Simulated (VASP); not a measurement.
These are r2SCAN meta-GGA, VASP's PBE PAW potentials (set 64) (plane waves; VASP) values and carry that method's errors.

VASP input:

File KPOINTS:
```
Automatic mesh
0
gamma
8 8 4
0 0 0
```

POSCAR:
```
TiS2
1
    1.7145058164    -2.9696115619     0.0000000000
    1.7145058164     2.9696115619     0.0000000000
    0.0000000000     0.0000000000     5.9109388833
Ti S
1 2
Direct
  0.0000000000   0.0000000000   0.0000000000
  0.3333330000   0.6666670000   0.2368709398
  0.6666670000   0.3333330000   0.7631290602
```

**KPOINTS_OPT**
```
k-points along high-symmetry lines
6
Line-mode
Reciprocal
  0.000000   0.000000   0.000000 ! GAMMA
  0.500000  -0.000000   0.000000 ! M

  0.500000  -0.000000   0.000000 ! M
  0.333333   0.333333   0.000000 ! K

  0.333333   0.333333   0.000000 ! K
  0.000000   0.000000   0.000000 ! GAMMA

  0.000000   0.000000   0.000000 ! GAMMA
  0.000000   0.000000   0.500000 ! A

  0.000000   0.000000   0.500000 ! A
  0.500000  -0.000000   0.500000 ! L

  0.500000  -0.000000   0.500000 ! L
  0.333333   0.333333   0.500000 ! H

  0.333333   0.333333   0.500000 ! H
  0.000000   0.000000   0.500000 ! A

  0.500000  -0.000000   0.500000 ! L
  0.500000  -0.000000   0.000000 ! M

  0.333333   0.333333   0.500000 ! H
  0.333333   0.333333   0.000000 ! K
```

INCAR:
```
# general
SYSTEM   =  TiS2
PREC     =  Accurate
ENCUT    =  400
LREAL    =  .FALSE.
LASPH    =  .TRUE.

# electronic loop
EDIFF    =  1E-7
NELM     =  100
ALGO     =  Normal
LMAXMIX  =  4
LMIXTAU  =  .TRUE.

# smearing
ISMEAR   =  -5

# functional
METAGGA  =  R2SCAN

# ions
ISIF     =  2

# output
LWAVE    =  .FALSE.
LCHARG   =  .FALSE.
LORBIT   =  11
NEDOS    =  601

# other
LEFG     =  .TRUE.
```

POTCAR, in this order: Ti_sv S (PBE.64 set). Program: vasp_std.

What VASP printed:

**OSZICAR**
```
       N       E                     dE             d eps       ncg     rms          rms(c)
DAV:   1     0.173991652745E+03    0.17399E+03   -0.10536E+04  1120   0.127E+03
DAV:   2    -0.245044063086E+02   -0.19850E+03   -0.19662E+03  1256   0.359E+02
DAV:   3    -0.422884526603E+02   -0.17784E+02   -0.17678E+02  1768   0.104E+02
DAV:   4    -0.427792453304E+02   -0.49079E+00   -0.49047E+00  1496   0.172E+01
DAV:   5    -0.427992358381E+02   -0.19991E-01   -0.19990E-01  1760   0.280E+00    0.155E+01
DAV:   6    -0.359698695972E+02    0.68294E+01   -0.35527E+01  1448   0.622E+01    0.958E+00
DAV:   7    -0.335875478846E+02    0.23823E+01   -0.12828E+01  1520   0.250E+01    0.590E+00
DAV:   8    -0.329386175419E+02    0.64893E+00   -0.39431E+00  1496   0.155E+01    0.309E+00
DAV:   9    -0.333897438848E+02   -0.45113E+00   -0.88993E-01  1120   0.798E+00    0.124E+00
DAV:  10    -0.334250851790E+02   -0.35341E-01   -0.47744E-01  1296   0.611E+00    0.402E-01
DAV:  11    -0.334673980787E+02   -0.42313E-01   -0.93391E-02  1304   0.260E+00    0.376E-01
DAV:  12    -0.334751284131E+02   -0.77303E-02   -0.14019E-02  1160   0.113E+00    0.203E-01
DAV:  13    -0.334768103410E+02   -0.16819E-02   -0.59282E-03  1296   0.845E-01    0.669E-02
DAV:  14    -0.334777336249E+02   -0.92328E-03   -0.12514E-03  1208   0.434E-01    0.504E-02
DAV:  15    -0.334779576804E+02   -0.22406E-03   -0.64280E-04  1496   0.280E-01    0.184E-02
DAV:  16    -0.334779503432E+02    0.73373E-05   -0.11684E-04  1312   0.114E-01    0.137E-02
DAV:  17    -0.334779698916E+02   -0.19548E-04   -0.24675E-05  1192   0.570E-02    0.610E-03
DAV:  18    -0.334779776740E+02   -0.77824E-05   -0.72387E-06  1216   0.288E-02    0.168E-03
DAV:  19    -0.334779819820E+02   -0.43081E-05   -0.97067E-07  1696   0.103E-02    0.867E-04
DAV:  20    -0.334779818984E+02    0.83612E-07   -0.11739E-07   992   0.289E-03
   1 F= -.33477982E+02 E0= -.33477982E+02  d E =0.000000E+00
       N       E                     dE             ncg
       N       E                     dE             ncg
```

File OUTCAR:
```
------------------------ aborting loop because EDIFF is reached ----------------------------------------
  FORCE on cell =-STRESS in cart. coord.  units (eV):
  Direction    XX          YY          ZZ          XY          YZ          ZX
  --------------------------------------------------------------------------------------
  Total       -0.0345047     -0.0345047      0.0140699      0.0000000     -0.0000000      0.0000000
  in kB       -0.9184676     -0.9184678      0.3745222      0.0000000     -0.0000000      0.0000000
  external PRESSURE =      -0.4874710 kB  Pullay stress =       0.0000000 kB
  volume of cell :       60.19
      direct lattice vectors                 reciprocal lattice vectors
     1.714505816 -2.969611562  0.000000000     0.291629224 -0.168372189  0.000000000
     1.714505816  2.969611562  0.000000000     0.291629224  0.168372189  0.000000000
     0.000000000  0.000000000  5.910938883     0.000000000  0.000000000  0.169177862
 POSITION                                       TOTAL-FORCE (eV/Angst)
 -----------------------------------------------------------------------------------
      0.00000      0.00000      0.00000        -0.000000     -0.000000      0.000000
      1.71451      0.98987      1.40013         0.000000      0.000000      0.003988
      1.71451     -0.98987      4.51081        -0.000000     -0.000000     -0.003988
 -----------------------------------------------------------------------------------
    total drift:                                0.000000      0.000000      0.000000
  FREE ENERGIE OF THE ION-ELECTRON SYSTEM (eV)
  ---------------------------------------------------
  free  energy   TOTEN  =       -33.4779818984 eV

  energy  without entropy=      -33.4779818984  energy(sigma->0) =      -33.47798190

 total charge

# of ion       s       p       d       tot
------------------------------------------
    1        2.185   6.199   1.732  10.116
    2        1.344   2.412   0.000   3.756
    3        1.344   2.412   0.000   3.756
--------------------------------------------------
tot          4.873  11.022   1.732  17.627

 Electric field gradients after diagonalization (V/A^2)
 (convention: |V_zz| > |V_xx| > |V_yy|)
----------------------------------------------------------------------
 ion       V_xx      V_yy      V_zz     asymmetry (V_yy - V_xx)/ V_zz
----------------------------------------------------------------------
   1       7.677     7.675   -15.352       0.000
   2       6.341     6.340   -12.681       0.000
   3       6.341     6.340   -12.681       0.000
```
(Selected blocks of OUTCAR.)

The compound is TiS2 in the 1T layered structure. It was relaxed first.
